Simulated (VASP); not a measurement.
All values below come from PBE GGA, VASP's PBE PAW potentials (set 64) (plane waves; VASP).

Input for VASP

File KPOINTS:
```
Automatic mesh
0
Gamma
1 1 1
0 0 0
```

### POSCAR
```
Hf32O63
1
   10.1253775828     0.0000000000     0.0000000000
    0.0000000000    10.1253775828    -0.0000000000
   -0.0000000000    -0.0000000000    10.1253775828
Hf O
32 63
Direct
  0.4985367586   0.0012978853   0.9991982310
  0.7496595585   0.2507474783   0.9986553924
  0.7500477849   0.9999361458   0.2460876360
  0.0019622272   0.0023485065   0.0029281910
  0.2486282521   0.2506667508   0.9972364061
  0.4970796025   0.4985999953   0.9986308262
  0.7494400915   0.7482156252   0.0029104986
  0.2515578846   0.0030351941   0.2504631917
  0.4982695030   0.2504538161   0.2528540484
  0.7462283823   0.4981078436   0.2490719635
  0.4997662901   0.9992766439   0.5003070217
  0.7502381980   0.2490117374   0.5005083668
  0.7507739421   0.9971848438   0.7532618882
  0.0005012097   0.4995109213   0.0015005048
  0.2496993062   0.7507652473   0.0015008870
  0.0013174356   0.2517843398   0.2498612783
  0.2611420650   0.4886293291   0.2591624957
  0.4975054220   0.7479768897   0.2488906131
  0.9969800793   0.9978211117   0.4968613771
  0.2483593004   0.2465684962   0.5044471006
  0.5045005400   0.5025112067   0.5021051987
  0.7510532281   0.7520672883   0.4982067033
  0.2461767584   0.9981100735   0.7499319659
  0.5011945431   0.2499174676   0.7479274934
  0.7516556361   0.5041469546   0.7508312177
  0.0017063090   0.7486592727   0.2482486108
  0.0002278741   0.5010081853   0.4961711914
  0.2485584042   0.7479665870   0.4989240726
  0.9973744553   0.2494607195   0.7491353186
  0.2493725619   0.5017595659   0.7475809922
  0.5002278797   0.7517893028   0.7506542266
  0.9990556601   0.7496309022   0.7520447749
  0.6235290368   0.1203957211   0.1020107653
  0.8686342209   0.3748307376   0.3547824977
  0.8813366330   0.3743624227   0.1052046154
  0.1336540821   0.6251657402   0.3492522335
  0.8850817298   0.1305290679   0.3960412602
  0.1358332789   0.3663876638   0.6477901932
  0.1197496399   0.1317788078   0.1061537644
  0.3804988573   0.3746978260   0.1125109574
  0.6303984527   0.6243602926   0.3564393856
  0.6115503819   0.6234656187   0.1058933408
  0.8663879913   0.8749403976   0.3560161739
  0.8827695349   0.8751058528   0.1044189495
  0.1321929007   0.1260122075   0.3563635902
  0.3847898179   0.1316513586   0.3948275858
  0.6333725091   0.3764954683   0.6454899977
  0.6129941875   0.3701428287   0.3939884505
  0.8712526648   0.6265745875   0.6435652468
  0.8820053874   0.6280288671   0.3943298371
  0.1342040627   0.8652589475   0.6456201542
  0.6123257253   0.1315508904   0.6021821296
  0.8654969465   0.3706379249   0.8533599246
  0.8854645718   0.3721384766   0.6029330104
  0.1349526740   0.6292810715   0.8520646968
  0.8830828522   0.1253680505   0.8955882894
  0.1314435683   0.3801567069   0.1456233231
  0.1030249149   0.6419368918   0.0962048258
  0.3647110927   0.8717628753   0.3552915533
  0.3851741816   0.8727459327   0.1056080462
  0.6352347859   0.1259766423   0.3529957157
  0.1265364898   0.3748113390   0.3951180153
  0.3724134523   0.6251694568   0.6454107758
  0.3806300759   0.6200006791   0.3948475932
  0.6314232229   0.8768402987   0.6438895900
  0.6140287446   0.8707243559   0.3949534107
  0.8618243880   0.1282709112   0.6454397884
  0.1144120367   0.1204782626   0.6068949713
  0.3683337693   0.3745709721   0.8539196351
  0.3836940265   0.3713117910   0.5950692753
  0.6330162241   0.6291074981   0.8558377052
  0.6225083778   0.6302062783   0.6069707173
  0.8664674762   0.8696292866   0.8561013373
  0.8820302082   0.8736971559   0.6072639398
  0.1329251727   0.1288993456   0.8558111398
  0.3830599954   0.1290972204   0.8950874239
  0.6320470426   0.3686583210   0.1439709824
  0.6166886995   0.3739228597   0.8949903615
  0.8587639436   0.6298589580   0.1475952947
  0.8810605930   0.6236097870   0.8946429900
  0.1336007123   0.8792877619   0.1463653592
  0.1149268319   0.8701449354   0.3959935685
  0.3644522338   0.1265802885   0.6467678816
  0.1226140589   0.6191907931   0.6026784507
  0.3668941728   0.8739845077   0.8544134288
  0.3821921014   0.8719619507   0.6036424140
  0.6332566476   0.1294708421   0.8520735564
  0.1165558735   0.3746048842   0.8953923569
  0.3583050172   0.6284055528   0.1464001059
  0.3834888687   0.6289150406   0.8954453541
  0.6351855143   0.8663615417   0.1470644375
  0.6172723772   0.8744343582   0.8952827818
  0.8713010418   0.1281241777   0.1463548217
  0.1171302173   0.8763745112   0.8949336404
  0.3700945662   0.1264788729   0.1440556972
```

INCAR:
```
ALGO=Fast
EDIFF=1E-5
EDIFFG=-0.03
ENCUT=400
GGA=PE
IBRION=2
ISIF=2
ISMEAR=0
ISYM=0
LASPH=.True.
LCHARG=.False.
LMAXMIX=6
LREAL=Auto
LWAVE=.False.
NELM=100
NELMIN=4
NSW=120
PREC=Normal
SIGMA=0.05
SYSTEM=Hf32O63
```

POTCAR, in this order: Hf O (PBE.64 set). Program: vasp_gam.

The supercell is sampled at Γ alone, which is coarse: total energies, pressure and levels can be off, energies of defects by several tenths of an eV.

**Question.** Estimate the energy per atom (σ→0).

**Answer.** 
```yaml
energy per atom (σ→0): -10120 meV/atom
```

**OSZICAR**
```
...
RMM:   4    -0.961405619490E+03   -0.93642E-08   -0.50740E-06   354   0.319E-03
 100 F= -.96140562E+03 E0= -.96140562E+03  d E =-.502500E-04
       N       E                     dE             d eps       ncg     rms          rms(c)
DAV:   1    -0.961405657779E+03   -0.38298E-04   -0.13757E-03   624   0.774E-02    0.102E-02
RMM:   2    -0.961405660309E+03   -0.25305E-05   -0.33346E-05   414   0.113E-02    0.504E-03
RMM:   3    -0.961405660276E+03    0.32793E-07   -0.44417E-06   354   0.340E-03    0.302E-03
RMM:   4    -0.961405660291E+03   -0.14479E-07   -0.20398E-06   293   0.197E-03
 101 F= -.96140566E+03 E0= -.96140566E+03  d E =-.408013E-04
```

The cell is a supercell with a defect, built from HfO2 (fluorite, the high-temperature cubic form, which is unstable at 0 K; the monoclinic form is the stable one): vac_O. The oxygen atoms have moved off their fluorite sites into a pattern like that of tetragonal HfO2, while the cell was held cubic, so the energy isn't that of a vacancy in ideal fluorite. The run is not spin-polarised, so no state with unpaired spins was tried.
